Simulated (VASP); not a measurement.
Computed with PBEsol GGA, VASP's PBE PAW potentials (set 64) (plane waves; VASP 6.6.1).

The input files of a VASP run:

File KPOINTS:
```
k-points along high-symmetry lines
15
Line-mode
Reciprocal
  0.000000   0.000000   0.000000 ! GAMMA
 -0.500000  -0.500000   0.000000 ! X

 -0.500000  -0.500000   0.000000 ! X
 -0.375000  -0.375000   0.250000 ! U

 -0.375000   0.000000   0.375000 ! K
  0.000000   0.000000   0.000000 ! GAMMA

  0.000000   0.000000   0.000000 ! GAMMA
 -0.000000  -0.000000   0.500000 ! L

 -0.000000  -0.000000   0.500000 ! L
 -0.500000  -0.250000   0.250000 ! W

 -0.500000  -0.250000   0.250000 ! W
 -0.500000  -0.500000   0.000000 ! X
```

### INCAR
```
ALGO=Normal
EDIFF=1E-7
ENCUT=520
GGA=PS
ICHARG=11
ISMEAR=0
LASPH=.TRUE.
LCHARG=.FALSE.
LMAXMIX=4
LORBIT=11
LREAL=.FALSE.
LWAVE=.FALSE.
NELM=100
PREC=Accurate
SIGMA=0.05
SYSTEM=ZrO
```

POSCAR:
```
ZrO
4.9470380
  0.0000000000   0.5000000160   0.5000000160
  0.5000000160   0.0000000000   0.5000000160
  0.5000000160   0.5000000160   0.0000000000
Zr O
1 1
Cartesian
  0.0000000000   0.0000000000   0.0000000000
  0.2500000080   0.2500000080   0.2500000080
```

POTCAR, in this order: Zr_sv O (PBE.64 set). Program: vasp_std. Read from the step before: CHGCAR.

Output

OUTCAR:
```
 ion  position               nearest neighbor table
   1  0.000  0.000  0.000-   2 2.14   2 2.14   2 2.14   2 2.14
   2  0.250  0.250  0.250-   1 2.14   1 2.14   1 2.14   1 2.14
  LATTYP: Found a face centered cubic cell.
 ALAT       =     4.9470381582
 Subroutine PRICEL returns:
 Original cell was already a primitive cell.
 Subroutine GETGRP returns: Found 24 space group operations
The static configuration has the point symmetry T_d .
The dynamic configuration has the point symmetry T_d .
 Subroutine INISYM returns: Found 24 space group operations
   k-points           NKPTS =     90   k-points in BZ     NKDIM =     90   number of bands    NBANDS=     13
   number of dos      NEDOS =    301   number of ions     NIONS =      2
   total plane-waves  NPLWV =  21952
   dimension x,y,z NGX =    28 NGY =   28 NGZ =   28
   dimension x,y,z NGXF=    56 NGYF=   56 NGZF=   56
   ions per type =               1   1
   PREC   = accura    normal or accurate (medium, high low for compatibility)
   ISTART =      0    job   : 0-new  1-cont  2-samecut
   ICHARG =     11    charge: 1-file 2-atom 10-const
   ISPIN  =      1    spin polarized calculation?
   LNONCOLLINEAR =      F non collinear calculations
   LSORBIT =      F    spin-orbit coupling
   INIWAV =      1    electr: 0-lowe 1-rand  2-diag
   ENCUT  =  520.0 eV  38.22 Ry    6.18 a.u.   6.50  6.50  6.50*2*pi/ulx,y,z
...
```

### OSZICAR
```
       N       E                     dE             d eps       ncg     rms          rms(c)
DAV:   1     0.142287249359E+03    0.14229E+03   -0.10623E+04  2348   0.139E+03
DAV:   2    -0.119746814775E+02   -0.15426E+03   -0.14945E+03  2860   0.357E+02
DAV:   3    -0.193211832454E+02   -0.73465E+01   -0.72768E+01  3597   0.721E+01
DAV:   4    -0.195249285656E+02   -0.20375E+00   -0.20314E+00  2815   0.103E+01
DAV:   5    -0.195300659112E+02   -0.51373E-02   -0.51361E-02  3341   0.130E+00
DAV:   6    -0.195301259421E+02   -0.60031E-04   -0.60031E-04  2863   0.135E-01
DAV:   7    -0.195301264334E+02   -0.49129E-06   -0.49075E-06  3314   0.133E-02
DAV:   8    -0.195301264390E+02   -0.56871E-08   -0.51819E-08  2059   0.142E-03
   1 F= -.19530126E+02 E0= -.19528636E+02  d E =-.298132E-02
```

File OUTCAR:
```
 val. band max:        9.0590679171   @ k =   0.0000   0.0000   0.5000

 cond. band min:       9.0769876396   @ k =  -0.5000  -0.3214   0.1786



 k-point     1 :       0.0000    0.0000    0.0000
  band No.  band energies     occupation
      1     -40.8537      2.00000
      2     -18.7137      2.00000
      3     -18.7137      2.00000
      4     -18.7137      2.00000
      5     -11.7812      2.00000
      6       1.7378      2.00000
      7       1.7378      2.00000
      8       1.7378      2.00000
      9       7.0353      2.00000
     10      10.3431      0.00000
     11      10.3431      0.00000
     12      13.2602      0.00000
     13      13.2602      0.00000

 k-point     2 :      -0.0357   -0.0357    0.0000
  band No.  band energies     occupation
      1     -40.8527      2.00000
      2     -18.7262      2.00000
      3     -18.7164      2.00000
      4     -18.7164      2.00000
      5     -11.7664      2.00000
      6       1.7154      2.00000
      7       1.7523      2.00000
      8       1.7523      2.00000
      9       7.1074      2.00000
     10      10.2735      0.00000
     11      10.3585      0.00000
     12      13.2676      0.00000
     13      13.2693      0.00000

 k-point     3 :      -0.0714   -0.0714    0.0000
  band No.  band energies     occupation
      1     -40.8496      2.00000
      2     -18.7628      2.00000
      3     -18.7243      2.00000
      4     -18.7243      2.00000
      5     -11.7232      2.00000
      6       1.6536      2.00000
      7       1.7952      2.00000
      8       1.7952      2.00000
      9       7.3170      2.00000
     10      10.0776      0.00000
     11      10.4041      0.00000
     12      13.2878      0.00000
     13      13.2910      0.00000

 k-point     4 :      -0.1071   -0.1071    0.0000
  band No.  band energies     occupation
      1     -40.8446      2.00000
      2     -18.8207      2.00000
      3     -18.7370      2.00000
      4     -18.7370      2.00000
...
```

The bands are those of a metal: the "val. band max" and "cond. band min" printed above are only the sampled levels next to the Fermi level, not the edges of a gap.

The density is held fixed in this step, so its total energy and stress have no physical meaning.

The structure was generated: ZrO was put into the zinc blende type (F-43m), which need not be its known phase. It was relaxed first, which changed the volume by -30 %.
